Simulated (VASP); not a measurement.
A cell of TlBr (CsCl type) near equilibrium:

```xyz
2
Lattice="4.0457 0.0000 0.0000 0.0000 4.0457 0.0000 0.0000 0.0000 4.0457" Properties=species:S:1:pos:R:3 pbc="T T T"
Tl     0.0000     0.0000     0.0000
Br     2.0229     2.0229     2.0229
```

Method: PBE GGA, VASP's PBE PAW potentials (set 64) (plane waves; VASP).

Unless said otherwise, spin-orbit coupling is left out, though it shifts the bands of the heavy elements here.

```json
[
 {"run": "as it is", "ΔE (meV/atom)": "0.0", "σxx": "0.08", "σyy": "0.08", "σzz": "0.08", "largest shear component, with its sign (GPa)": "0.00", "gap (eV)": "1.99"},
 {"run": "after one change", "ΔE (meV/atom)": "0.9", "σxx": "0.14", "σyy": "0.13", "σzz": "0.13", "largest shear component, with its sign (GPa)": "0.22", "gap (eV)": "1.97"}
]
```
Stress is in GPa, positive when the cell is compressed; gaps are those on the k-mesh, and 0.00 means metallic.

Task: Name the change that produced these shifts.
A) biaxial strain of +2.0 % in the xz plane
B) shear strain γ_yz = -4.0 %
C) isotropic strain of -1.5 %
D) isotropic strain of +2.0 %

Result: B, shear strain γ_yz = -4.0 %

The compound is TlBr in the CsCl type structure.
